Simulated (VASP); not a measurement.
Level of theory: PBE GGA, VASP's PBE PAW potentials (set 64) (plane waves; VASP).

The input files of a VASP run:

### KPOINTS
```
Automatic
0
Gamma
  5 4 1
```

**INCAR**
```
SYSTEM = CeO2(110) slab
PREC = Normal
ENCUT = 450
EDIFF = 1E-6
NELM = 100
ALGO = Normal
LREAL = Auto
LASPH = .TRUE.
ISMEAR = 0
SIGMA = 0.05
GGA = PE
LMAXMIX = 6
LWAVE = .FALSE.
LCHARG = .FALSE.
NELMIN = 4
LDIPOL = .TRUE.
IDIPOL = 3
DIPOL = 0.5 0.5 0.5
LVHAR = .TRUE.
LORBIT = 11
```

File POSCAR:
```
CeO2(110) slab
1.0
  3.8636002133   0.0000000000   0.0000000000
  0.0000000000   5.4639553731   0.0000000000
  0.0000000000   0.0000000000  26.7403986312
Ce O
6 12
direct
  1.0000000000   0.0000000000   0.3274817701
  0.5000000000   0.5000000000   0.3873057887
  1.0000000000   0.0000000000   0.4655725935
  0.5000000000   0.5000000000   0.5344274065
  1.0000000000   0.0000000000   0.6126942113
  0.5000000000   0.5000000000   0.6725182299
  0.5000000000   0.2380112932   0.3194548543
  0.0000000000   0.2484116800   0.3911502745
  1.0000000000   0.7515883200   0.3911502745
  0.5000000000   0.7619887068   0.3194548543
  0.5000000000   0.2503378127   0.4633048821
  0.0000000000   0.2496621873   0.5366951179
  1.0000000000   0.7503378127   0.5366951179
  0.5000000000   0.7496621873   0.4633048821
  0.5000000000   0.2515883200   0.6088497255
  1.0000000000   0.2619887068   0.6805451457
  0.0000000000   0.7380112932   0.6805451457
  0.5000000000   0.7484116800   0.6088497255
```

POTCAR, in this order: Ce O (PBE.64 set). Program: vasp_std. Read from the step before: WAVECAR.

Output of the run:

OSZICAR:
```
       N       E                     dE             d eps       ncg     rms          rms(c)
DAV:   1    -0.154776656058E+03   -0.15478E+03   -0.83299E-04  2528   0.173E-01    0.569E-02
DAV:   2    -0.154776671444E+03   -0.15385E-04   -0.18807E-03  2656   0.243E-01    0.106E-01
DAV:   3    -0.154776574887E+03    0.96557E-04   -0.74777E-04  2728   0.124E-01    0.177E-02
DAV:   4    -0.154776572666E+03    0.22214E-05   -0.63794E-05  2584   0.418E-02    0.147E-02
DAV:   5    -0.154776572124E+03    0.54186E-06   -0.18982E-05  2120   0.194E-02    0.429E-03
DAV:   6    -0.154776571658E+03    0.46620E-06   -0.31156E-06  1480   0.974E-03
   1 F= -.15477657E+03 E0= -.15477657E+03  d E =-.186078E-15
```

**OUTCAR**
```
------------------------ aborting loop because EDIFF is reached ----------------------------------------
  FORCE on cell =-STRESS in cart. coord.  units (eV):
  Direction    XX          YY          ZZ          XY          YZ          ZX
  --------------------------------------------------------------------------------------
  Total      -10.3310274      0.9879372     -1.5265979      0.0000000      0.0000000      0.0000000
  in kB      -29.3215480      2.8039659     -4.3327940      0.0000000      0.0000000      0.0000000
  external PRESSURE =     -10.2834587 kB  Pullay stress =       0.0000000 kB
  volume of cell :      564.50
      direct lattice vectors                 reciprocal lattice vectors
     3.863600213  0.000000000  0.000000000     0.258825951  0.000000000  0.000000000
     0.000000000  5.463955373  0.000000000     0.000000000  0.183017600  0.000000000
     0.000000000  0.000000000 26.740398631     0.000000000  0.000000000  0.037396600
 POSITION                                       TOTAL-FORCE (eV/Angst)
 -----------------------------------------------------------------------------------
      0.00000      0.00000      8.75699         0.000000     -0.000000     -1.244741
      1.93180      2.73198     10.35671         0.000000     -0.000000     -0.416078
      0.00000      0.00000     12.44960         0.000000     -0.000000      0.196089
      1.93180      2.73198     14.29080         0.000000     -0.000000     -0.196089
      0.00000      0.00000     16.38369         0.000000     -0.000000      0.416078
      1.93180      2.73198     17.98341         0.000000     -0.000000      1.244741
      1.93180      1.30048      8.54235         0.000000      0.025910      0.445245
      0.00000      1.35731     10.45951         0.000000      0.169374      0.343834
      0.00000      4.10665     10.45951         0.000000     -0.169374      0.343834
      1.93180      4.16347      8.54235         0.000000     -0.025910      0.445245
      1.93180      1.36783     12.38896         0.000000     -0.069140      0.091793
      0.00000      1.36414     14.35144         0.000000      0.069140     -0.091793
      0.00000      4.09981     14.35144         0.000000     -0.069140     -0.091793
      1.93180      4.09612     12.38896        -0.000000      0.069140      0.091793
      1.93180      1.37467     16.28088         0.000000     -0.169374     -0.343834
      0.00000      1.43149     18.19805         0.000000     -0.025910     -0.445245
      0.00000      4.03246     18.19805        -0.000000      0.025910     -0.445245
      1.93180      4.08929     16.28088         0.000000      0.169374     -0.343834
 -----------------------------------------------------------------------------------
    total drift:                                0.000000      0.000000      0.000000
  FREE ENERGIE OF THE ION-ELECTRON SYSTEM (eV)
  ---------------------------------------------------
  free  energy   TOTEN  =      -154.7765716575 eV

  energy  without entropy=     -154.7765716575  energy(sigma->0) =     -154.77657166

 total charge

# of ion       s       p       d       f       tot
--------------------------------------------------
    1        2.021   5.769   0.963   1.008   9.761
    2        2.010   5.804   0.853   0.951   9.618
    3        2.010   5.806   0.852   0.948   9.616
    4        2.010   5.806   0.852   0.948   9.616
    5        2.010   5.804   0.853   0.951   9.618
    6        2.021   5.769   0.963   1.008   9.761
    7        1.589   3.380   0.000   0.000   4.969
    8        1.588   3.457   0.000   0.000   5.045
    9        1.588   3.457   0.000   0.000   5.045
   10        1.589   3.380   0.000   0.000   4.969
   11        1.585   3.426   0.000   0.000   5.011
   12        1.585   3.426   0.000   0.000   5.011
   13        1.585   3.426   0.000   0.000   5.011
   14        1.585   3.426   0.000   0.000   5.011
   15        1.588   3.457   0.000   0.000   5.045
   16        1.589   3.380   0.000   0.000   4.969
   17        1.589   3.380   0.000   0.000   4.969
   18        1.588   3.457   0.000   0.000   5.045
--------------------------------------------------
tot         31.130  75.810   5.338   5.814 118.092
```
(Selected blocks of OUTCAR.)

**OUTCAR**
```
 val. band max:       -0.6337003467   @ k =   0.4000   0.0000   0.0000

 cond. band min:       0.7500130409   @ k =   0.4000   0.2500   0.0000


 Fermi energy:        -0.3562075426

 k-point     1 :       0.0000    0.0000    0.0000
  band No.  band energies     occupation
      1     -33.6241      2.00000
      2     -33.5438      2.00000
      3     -33.4868      2.00000
      4     -33.4278      2.00000
      5     -33.3254      2.00000
      6     -33.3230      2.00000
      7     -19.7383      2.00000
      8     -19.5051      2.00000
      9     -19.1384      2.00000
     10     -19.0585      2.00000
     11     -18.7589      2.00000
     12     -18.2939      2.00000
     13     -18.2093      2.00000
     14     -17.4635      2.00000
     15     -17.2791      2.00000
     16     -17.2620      2.00000
     17     -16.6955      2.00000
     18     -16.4734      2.00000
     19     -16.3304      2.00000
     20     -16.2341      2.00000
     21     -16.1112      2.00000
     22     -15.9924      2.00000
     23     -15.9129      2.00000
     24     -15.8111      2.00000
     25     -15.7631      2.00000
     26     -15.7584      2.00000
     27     -15.7058      2.00000
     28     -15.4358      2.00000
     29     -15.1545      2.00000
     30     -15.0211      2.00000
     31     -14.5985      2.00000
     32     -14.4963      2.00000
     33     -14.2348      2.00000
     34     -13.8999      2.00000
     35     -13.0916      2.00000
     36     -12.8214      2.00000
     37      -4.7870      2.00000
     38      -4.7637      2.00000
     39      -4.7459      2.00000
     40      -4.5314      2.00000
     41      -4.5143      2.00000
     42      -4.2297      2.00000
     43      -4.0892      2.00000
     44      -3.8452      2.00000
     45      -3.7188      2.00000
     46      -3.5789      2.00000
     47      -3.4825      2.00000
     48      -2.9899      2.00000
     49      -2.9723      2.00000
     50      -2.8401      2.00000
     51      -2.8241      2.00000
...
```

The run did not end as a converged relaxation.  At this cut-off the stress carries a Pulay error, which pulls relaxed volumes low.

The cell is a thin slab with vacuum, built from CeO2 (fluorite): (110) face. The run is not spin-polarised, so no magnetic state was tried.
